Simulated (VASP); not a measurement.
# NiO2: X-ray absorption with a core hole, part 3 of 4

Aim: an X-ray absorption edge of NiO2 by the supercell core-hole method. The cell has space group P-3m1, a computed entry that need not be the common form of this compound. The start is a computed cell from the Materials Project.

VASP 6.6.1, plane waves and PAW; the level of theory is named at each step.

So far. Step 3 (K edge, Wyckoff site O d, full hole): The smoothed xx curve reaches a tenth of its top at about 516 eV.

## 4. K edge, Wyckoff site O d, no hole

This step: supercell core-hole method, LDA, no hole, spin-polarised from an antiferromagnetic start, DFT+U (Ni d 5 eV); plane waves and PAW (O, Ni, O) (VASP 6.6.1).

With CLZ = 0 the final states feel no hole, which shows what the hole does. NBANDS covers the range above the edge.

INCAR

```
SYSTEM = NiO2
PREC = Accurate
ENCUT = 400
EDIFF = 1E-06
NELM = 100
ISMEAR = 0
SIGMA = 0.05
LREAL = .FALSE.
ALGO = Normal
GGA = CA
NBANDS = 120
ISPIN = 2
MAGMOM = 0 2 2 -2 -2 0 0 0 0 0 0 0
LDAU = .TRUE.
LDAUTYPE = 2
LDAUL = -1 2 -1
LDAUU = 0 5 0
LDAUJ = 0 0 0
LDAUPRINT = 1
LASPH = .TRUE.
LMAXMIX = 4
LWAVE = .FALSE.
LCHARG = .FALSE.
KPAR = 4
ICORELEVEL = 2
CLNT = 1
CLN = 1
CLL = 0
CLZ = 0
CH_LSPEC = .TRUE.
CH_NEDOS = 1500
CH_SIGMA = 0.5
```

POSCAR

```
NiO2
1.0
   -1.3993909325      2.4238161948      4.6182730000
    1.3993909325     -2.4238161948      4.6182730000
    5.5975637300      0.0000000000      0.0000000000
O Ni O
1 4 7
Direct
    0.9803138333      0.3136471667      0.6666666666
    0.7500000000      0.7500000000      0.5000000000
    0.2500000000      0.2500000000      0.0000000000
    0.2500000000      0.2500000000      0.5000000000
    0.7500000000      0.7500000000      0.0000000000
    0.4803138334      0.8136471666      0.1666666667
    0.4803138334      0.8136471667      0.6666666666
    0.9803138334      0.3136471667      0.1666666666
    0.5196861666      0.1863528334      0.3333333333
    0.0196861666      0.6863528334      0.8333333334
    0.0196861666      0.6863528334      0.3333333333
    0.5196861666      0.1863528333      0.8333333333
```

KPOINTS

```
Automatic mesh
0
Gamma
4 4 3
0 0 0
```

Potentials, in the order of the species: O, Ni and O (PBE family, release 64).

On the command line:

```console
mpirun -np 8 vasp_std
```

What it wrote:

```text
[banner, memory and clock lines left out]
running    8 mpi-ranks, on    1 nodes
 distrk:  each k-point on    2 cores,    4 groups
 distr:  one band on    1 cores,    2 groups

 POSCAR found type information on POSCAR O NiO
 POSCAR found :  3 types and      12 ions
 [... a notice as in an earlier step ...]

 [... a notice as in an earlier step ...]

 LDA part: xc-table for (Slater(with rela. corr.)+CA(PZ))
 , standard interpolation
 [... a notice as in an earlier step ...]

 POSCAR, INCAR and KPOINTS ok, starting setup
 FFT: planning ... GRIDC
 FFT: planning ... GRID_SOFT
 FFT: planning ... GRID
 WAVECAR not read
 entering main loop
       N       E                     dE             d eps       ncg     rms          rms(c)
DAV:   1     0.817559459617E+03    0.81756E+03   -0.26144E+04 12608   0.746E+02
DAV:   2     0.342348926670E+02   -0.78332E+03   -0.66503E+03 12496   0.234E+02
DAV:   3    -0.855828877536E+02   -0.11982E+03   -0.11086E+03 13984   0.967E+01
DAV:   4    -0.899507626588E+02   -0.43679E+01   -0.43310E+01 14392   0.193E+01
DAV:   5    -0.899917709723E+02   -0.41008E-01   -0.40993E-01 17312   0.176E+00    0.752E+01
DAV:   6    -0.106633623397E+03   -0.16642E+02   -0.65317E+01 17336   0.132E+02    0.121E+02
DAV:   7    -0.670907386505E+02    0.39543E+02   -0.32615E+01 15104   0.739E+01    0.394E+01
DAV:   8    -0.669885772390E+02    0.10216E+00   -0.59624E+00 15128   0.241E+01    0.129E+01
DAV:   9    -0.686478830071E+02   -0.16593E+01   -0.24076E+00 15928   0.996E+00    0.779E+00
DAV:  10    -0.695107664598E+02   -0.86288E+00   -0.86596E-01 15672   0.596E+00    0.439E+00
DAV:  11    -0.697671983337E+02   -0.25643E+00   -0.62886E-01 16408   0.625E+00    0.193E+00
DAV:  12    -0.698317890496E+02   -0.64591E-01   -0.45441E-01 14272   0.248E+00    0.986E-01
DAV:  13    -0.698366521885E+02   -0.48631E-02   -0.23248E-02 15144   0.108E+00    0.465E-01
DAV:  14    -0.698373511521E+02   -0.69896E-03   -0.75854E-03 15456   0.811E-01    0.366E-01
DAV:  15    -0.698374021752E+02   -0.51023E-04   -0.18242E-03 14344   0.466E-01    0.182E-01
DAV:  16    -0.698374618382E+02   -0.59663E-04   -0.64149E-04 14440   0.181E-01    0.108E-01
DAV:  17    -0.698374711844E+02   -0.93462E-05   -0.22570E-04 14600   0.875E-02    0.662E-02
DAV:  18    -0.698374851023E+02   -0.13918E-04   -0.34074E-05 14400   0.508E-02    0.332E-02
DAV:  19    -0.698374875788E+02   -0.24765E-05   -0.11657E-05 15936   0.185E-02    0.195E-02
DAV:  20    -0.698374882607E+02   -0.68184E-06   -0.41856E-06 12264   0.176E-02
   1 F= -.69837488E+02 E0= -.69837488E+02  d E =-.473765E-18  mag=    -0.0000
 Starting Core_Hole_Spec
 Ending Core_Hole_Spec
```

Wall time 72 s (8 MPI ranks of AMD EPYC 9R45, shared host); peak memory 2.2 GiB.

From OUTCAR (step 4):

```text
The static configuration has the point symmetry C_1h.

 Found     26 irreducible k-points:

   NELECT =      88.0000    total number of electrons

atom =   2  type =  2  l = 2

 onsite density matrix

spin component  1

  0.8480  0.0000  0.0000 -0.1816  0.0000
  0.0000  0.7588  0.0001 -0.0000 -0.1818
  0.0000  0.0001  0.9858  0.0000  0.0001
 -0.1816 -0.0000  0.0000  0.7590 -0.0000
  0.0000 -0.1818  0.0001 -0.0000  0.8478

spin component  2

  0.8479 -0.0000 -0.0000 -0.1817  0.0000
 -0.0000  0.7587  0.0001 -0.0000 -0.1818
 -0.0000  0.0001  0.9857 -0.0000  0.0001
 -0.1817 -0.0000 -0.0000  0.7589 -0.0000
  0.0000 -0.1818  0.0001 -0.0000  0.8478

 occupancies and eigenvectors

  o =  0.6161  v =  0.0000  0.0000  0.0000  0.0000  0.0000  0.0456  0.7845 -0.0002  0.0582  0.6156      0.0000  0.0000  0.0000  0.0000  0.0000  0.0000  0.0000  0.0000  0.0000  0.0000
  o =  0.6162  v =  0.0109  0.7866 -0.0002  0.0140  0.6173  0.0000  0.0000  0.0000  0.0000  0.0000      0.0000  0.0000  0.0000  0.0000  0.0000  0.0000  0.0000  0.0000  0.0000  0.0000
  o =  0.6164  v =  0.0000  0.0000  0.0000  0.0000  0.0000 -0.6156  0.0581 -0.0000 -0.7846  0.0457      0.0000  0.0000  0.0000  0.0000  0.0000  0.0000  0.0000  0.0000  0.0000  0.0000
  o =  0.6165  v = -0.6172  0.0139  0.0000 -0.7866  0.0110  0.0000  0.0000  0.0000  0.0000  0.0000      0.0000  0.0000  0.0000  0.0000  0.0000  0.0000  0.0000  0.0000  0.0000  0.0000
  o =  0.9857  v =  0.0000  0.0000  0.0000  0.0000  0.0000 -0.0001  0.0022  1.0000  0.0001 -0.0024      0.0000  0.0000  0.0000  0.0000  0.0000  0.0000  0.0000  0.0000  0.0000  0.0000
  o =  0.9858  v = -0.0011  0.0020  1.0000  0.0009 -0.0022  0.0000  0.0000  0.0000  0.0000  0.0000      0.0000  0.0000  0.0000  0.0000  0.0000  0.0000  0.0000  0.0000  0.0000  0.0000
  o =  0.9904  v =  0.0000  0.0000  0.0000  0.0000  0.0000 -0.0986  0.6125 -0.0033  0.0773 -0.7805      0.0000  0.0000  0.0000  0.0000  0.0000  0.0000  0.0000  0.0000  0.0000  0.0000
  o =  0.9904  v =  0.0000  0.0000  0.0000  0.0000  0.0000  0.7805  0.0774 -0.0003 -0.6124 -0.0986      0.0000  0.0000  0.0000  0.0000  0.0000  0.0000  0.0000  0.0000  0.0000  0.0000
  o =  0.9905  v =  0.1274  0.6092 -0.0026 -0.1000 -0.7763  0.0000  0.0000  0.0000  0.0000  0.0000      0.0000  0.0000  0.0000  0.0000  0.0000  0.0000  0.0000  0.0000  0.0000  0.0000
  o =  0.9905  v =  0.7763 -0.0999  0.0019 -0.6092  0.1274  0.0000  0.0000  0.0000  0.0000  0.0000      0.0000  0.0000  0.0000  0.0000  0.0000  0.0000  0.0000  0.0000  0.0000  0.0000

atom =   3  type =  2  l = 2

 onsite density matrix

spin component  1

  0.8480  0.0000  0.0000 -0.1816  0.0000
  0.0000  0.7589  0.0001 -0.0000 -0.1818
  0.0000  0.0001  0.9858  0.0000  0.0001
 -0.1816 -0.0000  0.0000  0.7590 -0.0000
  0.0000 -0.1818  0.0001 -0.0000  0.8478

spin component  2

  0.8479  0.0000  0.0000 -0.1817  0.0000
  0.0000  0.7587  0.0001 -0.0000 -0.1818
  0.0000  0.0001  0.9857 -0.0000  0.0001
 -0.1817 -0.0000 -0.0000  0.7589 -0.0000
  0.0000 -0.1818  0.0001 -0.0000  0.8478

 occupancies and eigenvectors

  o =  0.6161  v =  0.0000  0.0000  0.0000  0.0000  0.0000  0.0257  0.7860 -0.0002  0.0329  0.6168      0.0000  0.0000  0.0000  0.0000  0.0000  0.0000  0.0000  0.0000  0.0000  0.0000
  o =  0.6162  v =  0.0033 -0.7867  0.0002  0.0042 -0.6174  0.0000  0.0000  0.0000  0.0000  0.0000      0.0000  0.0000  0.0000  0.0000  0.0000  0.0000  0.0000  0.0000  0.0000  0.0000
  o =  0.6164  v =  0.0000  0.0000  0.0000  0.0000  0.0000 -0.6167  0.0328 -0.0000 -0.7861  0.0258      0.0000  0.0000  0.0000  0.0000  0.0000  0.0000  0.0000  0.0000  0.0000  0.0000
  o =  0.6165  v = -0.6173 -0.0042  0.0000 -0.7867 -0.0033  0.0000  0.0000  0.0000  0.0000  0.0000      0.0000  0.0000  0.0000  0.0000  0.0000  0.0000  0.0000  0.0000  0.0000  0.0000
  o =  0.9857  v =  0.0000  0.0000  0.0000  0.0000  0.0000 -0.0004  0.0022  1.0000  0.0003 -0.0024      0.0000  0.0000  0.0000  0.0000  0.0000  0.0000  0.0000  0.0000  0.0000  0.0000
  o =  0.9858  v = -0.0014  0.0018  1.0000  0.0011 -0.0019  0.0000  0.0000  0.0000  0.0000  0.0000      0.0000  0.0000  0.0000  0.0000  0.0000  0.0000  0.0000  0.0000  0.0000  0.0000
  o =  0.9904  v =  0.0000  0.0000  0.0000  0.0000  0.0000 -0.1189  0.6102 -0.0032  0.0932 -0.7777      0.0000  0.0000  0.0000  0.0000  0.0000  0.0000  0.0000  0.0000  0.0000  0.0000
  o =  0.9904  v =  0.0000  0.0000  0.0000  0.0000  0.0000  0.7777  0.0933  0.0001 -0.6102 -0.1188      0.0000  0.0000  0.0000  0.0000  0.0000  0.0000  0.0000  0.0000  0.0000  0.0000
  o =  0.9905  v = -0.1303 -0.6088  0.0022  0.1023  0.7758  0.0000  0.0000  0.0000  0.0000  0.0000      0.0000  0.0000  0.0000  0.0000  0.0000  0.0000  0.0000  0.0000  0.0000  0.0000
  o =  0.9905  v =  0.7759 -0.1022  0.0022 -0.6088  0.1303  0.0000  0.0000  0.0000  0.0000  0.0000      0.0000  0.0000  0.0000  0.0000  0.0000  0.0000  0.0000  0.0000  0.0000  0.0000

atom =   4  type =  2  l = 2

 onsite density matrix

spin component  1

  0.8479  0.0000 -0.0000 -0.1817  0.0000
  0.0000  0.7587  0.0001 -0.0000 -0.1818
 -0.0000  0.0001  0.9857 -0.0000  0.0001
 -0.1817 -0.0000 -0.0000  0.7589 -0.0000
  0.0000 -0.1818  0.0001 -0.0000  0.8477

spin component  2

 occupancies and eigenvectors

[...]
o =  0.9905  v =  0.0000  0.0000  0.0000  0.0000  0.0000  0.7788 -0.0872  0.0019 -0.6111  0.1112      0.0000  0.0000  0.0000  0.0000  0.0000  0.0000  0.0000  0.0000  0.0000  0.0000

atom =   5  type =  2  l = 2

 onsite density matrix

spin component  1

spin component  2

 occupancies and eigenvectors

  o =  0.6161  v = -0.0359 -0.7854  0.0002 -0.0459 -0.6163  0.0000  0.0000  0.0000  0.0000  0.0000      0.0000  0.0000  0.0000  0.0000  0.0000  0.0000  0.0000  0.0000  0.0000  0.0000
  o =  0.6162  v =  0.0000  0.0000  0.0000  0.0000  0.0000  0.0068  0.7866 -0.0002  0.0088  0.6173      0.0000  0.0000  0.0000  0.0000  0.0000  0.0000  0.0000  0.0000  0.0000  0.0000
  o =  0.6164  v =  0.6162 -0.0458  0.0000  0.7854 -0.0360  0.0000  0.0000  0.0000  0.0000  0.0000      0.0000  0.0000  0.0000  0.0000  0.0000  0.0000  0.0000  0.0000  0.0000  0.0000
  o =  0.6165  v =  0.0000  0.0000  0.0000  0.0000  0.0000 -0.6173  0.0087  0.0000 -0.7867  0.0069      0.0000  0.0000  0.0000  0.0000  0.0000  0.0000  0.0000  0.0000  0.0000  0.0000
  o =  0.9857  v =  0.0003 -0.0020 -1.0000 -0.0002  0.0022  0.0000  0.0000  0.0000  0.0000  0.0000      0.0000  0.0000  0.0000  0.0000  0.0000  0.0000  0.0000  0.0000  0.0000  0.0000
  o =  0.9858  v =  0.0000  0.0000  0.0000  0.0000  0.0000 -0.0010  0.0019  1.0000  0.0008 -0.0021      0.0000  0.0000  0.0000  0.0000  0.0000  0.0000  0.0000  0.0000  0.0000  0.0000
  o =  0.9904  v =  0.1191 -0.6102  0.0030 -0.0934  0.7776  0.0000  0.0000  0.0000  0.0000  0.0000      0.0000  0.0000  0.0000  0.0000  0.0000  0.0000  0.0000  0.0000  0.0000  0.0000
  o =  0.9904  v =  0.7777  0.0935 -0.0001 -0.6102 -0.1190  0.0000  0.0000  0.0000  0.0000  0.0000      0.0000  0.0000  0.0000  0.0000  0.0000  0.0000  0.0000  0.0000  0.0000  0.0000
  o =  0.9905  v =  0.0000  0.0000  0.0000  0.0000  0.0000  0.2763  0.5781 -0.0022 -0.2168 -0.7365      0.0000  0.0000  0.0000  0.0000  0.0000  0.0000  0.0000  0.0000  0.0000  0.0000
  o =  0.9905  v =  0.0000  0.0000  0.0000  0.0000  0.0000  0.7366 -0.2168  0.0022 -0.5780  0.2763      0.0000  0.0000  0.0000  0.0000  0.0000  0.0000  0.0000  0.0000  0.0000  0.0000

 the core state eigenenergies are
   1-  1s   -504.0970
   2-  1s  -8203.1684  2s   -973.2529  2p   -836.1240  3s   -101.4065  3p    -61.7413

   3-  1s  -8203.1675  2s   -973.2521  2p   -836.1231  3s   -101.4058  3p    -61.7407

   4-  1s  -8203.1672  2s   -973.2518  2p   -836.1228  3s   -101.4059  3p    -61.7408

   5-  1s  -8203.1669  2s   -973.2515  2p   -836.1225  3s   -101.4056  3p    -61.7405

   6-  1s   -504.0971
   7-  1s   -504.0972
   8-  1s   -504.0972
   9-  1s   -504.0972
  10-  1s   -504.0972
  11-  1s   -504.0971
  12-  1s   -504.0972

 E-fermi :   2.0422

 spin component 1
 k-point     1 :       0.0000    0.0000    0.0000
  band No.  band energies     occupation
    ...
     40       0.7243      1.00000
     41       0.7243      1.00000
     42       1.2069      1.00000
     43       1.2075      1.00000
     44       1.5295      1.00000
     45       3.5966      0.00000
     46       3.6346      0.00000
     47       3.6349      0.00000
     48       4.1278      0.00000
     49       4.1283      0.00000
    ...

 k-point     2 :       0.2500    0.0000    0.0000
  band No.  band energies     occupation
    ...
     40       0.8013      1.00000
     41       0.8953      1.00000
     42       0.9220      1.00000
     43       1.1589      1.00000
     44       1.6512      1.00000
     45       3.5164      0.00000
     46       3.5456      0.00000
     47       3.6283      0.00000
     48       3.8087      0.00000
     49       3.8842      0.00000
    ...

 k-point     3 :       0.5000    0.0000    0.0000
  band No.  band energies     occupation
    ...
     40       0.8582      1.00000
     41       1.0152      1.00000
     42       1.0153      1.00000
     43       1.2885      1.00000
     44       1.2885      1.00000
     45       3.3686      0.00000
     46       3.3686      0.00000
     47       3.4560      0.00000
     48       3.4560      0.00000
     49       3.7122      0.00000
    ...

 k-point     4 :       0.0000    0.2500    0.0000
  band No.  band energies     occupation
    ...
     40       0.8666      1.00000
     41       0.9699      1.00000
     42       1.1630      1.00000
     43       1.1918      1.00000
     44       1.6498      1.00000
     45       3.2357      0.00000
     46       3.4761      0.00000
     47       3.6786      0.00000
     48       3.7955      0.00000
     49       3.9073      0.00000
    ...

  Total      -21.0734931    -21.1109093    -16.2152327     -0.0146000      0.0019123     -0.0015832
  in kB     -269.4255545   -269.9039219   -207.3124767     -0.1866621      0.0244482     -0.0202414
  external PRESSURE =    -248.8806510 kB  Pullay stress =       0.0000000 kB

 POSITION                                       TOTAL-FORCE (eV/Angst)
 -----------------------------------------------------------------------------------
      2.79878      1.61588      5.97587        -0.000498      0.001477      1.118659
      2.79878      0.00000      6.92741         0.000047     -0.000025      0.000027
      0.00000      0.00000      2.30914         0.000016     -0.000006      0.000038
      2.79878      0.00000      2.30914        -0.000017      0.000034     -0.000012
      0.00000      0.00000      6.92741        -0.000039     -0.000000     -0.000026
      1.39939     -0.80794      5.97587        -0.000474      0.001539      1.118684
      4.19817     -0.80794      5.97587        -0.000469      0.001506      1.118643
     -0.00000      1.61588      5.97587        -0.000495      0.001497      1.118821
      1.39939      0.80794      3.26068         0.000477     -0.001481     -1.118647
      5.59756     -1.61588      3.26068         0.000449     -0.001515     -1.118666
      2.79878     -1.61588      3.26068         0.000506     -0.001514     -1.118698
      4.19817      0.80794      3.26068         0.000497     -0.001512     -1.118822
 -----------------------------------------------------------------------------------
    total drift:                                0.000021     -0.000021     -0.000027

  FREE ENERGIE OF THE ION-ELECTRON SYSTEM (eV)
  ---------------------------------------------------
  free  energy   TOTEN  =       -69.8374882607 eV

  energy  without entropy=      -69.8374882607  energy(sigma->0) =      -69.83748826

[... 8 parts as in an earlier step ...]

[... 8 further parts left out ...]
```

This step gave:

| Quantity | Value |
| --- | --- |
| free energy (TOTEN) | -69.8375 eV |
| Fermi energy | 2.042 eV |
| pressure | -24.89 GPa |

The imaginary dielectric function times 10^5 has structure finer than the step of the table below, so its rows give means over 2 eV, whole bins alone (the curve runs from 514 to 559 eV). Peaks (eV: height): xx 518.5: 133, 532.4: 68.1, 553.8: 23.2; yy 518.5: 134, 532.4: 68.7; zz 518.2: 134, 531.7: 53.3, 543.5: 21.5.

Smoothed further by a Gaussian, to a width of roughly 1 to 1.2 eV in all; heights scale with one over the cell volume; the energy axis is the program's own, and the fall at its high end is where NBANDS ends. The imaginary dielectric function times 10^5 by photon energy; means over each step:

```
photon energy (eV)      xx      yy     zz
               516   0.455   0.526   1.02
               518    76.4    76.2   82.2
               520    21.9    21.8   7.83
               522  7.6e-4  6.5e-4      0
               524  0.0975   0.132  0.132
               526    3.17    3.35   3.62
               528    14.1    14.2   13.3
               530    29.0    28.8   19.0
               532    56.4    56.4   42.3
               534    28.1    27.9   29.1
               536    11.7    11.7   23.9
               538    14.9    15.1   8.21
               540    11.8    11.6   5.78
               542    8.19    8.08   11.9
               544    5.96    6.40   18.2
               546    7.01    6.56   13.0
               548    5.68    5.73   10.2
               550    8.14    7.77   13.4
               552    12.6    14.5   8.99
               554    20.7    18.1   9.84
               556    2.95    3.26   1.57
```

The smoothed xx curve reaches a tenth of its top at about 517 eV.

(Continued in part 4 of 4.)

[Lines on the potential files, build, host, timing and source positions are cut from VASP's logs without a mark.]

[Logs are printed without paths, hosts, clocks, repeated set-up lines and the standing remarks that a program may print on its own settings, such as how far it seeks lower states.]

[Hosts, paths, dates, database ids (printed as entryN), source tags and the programs' standing remarks are cut or masked in the printed files.]
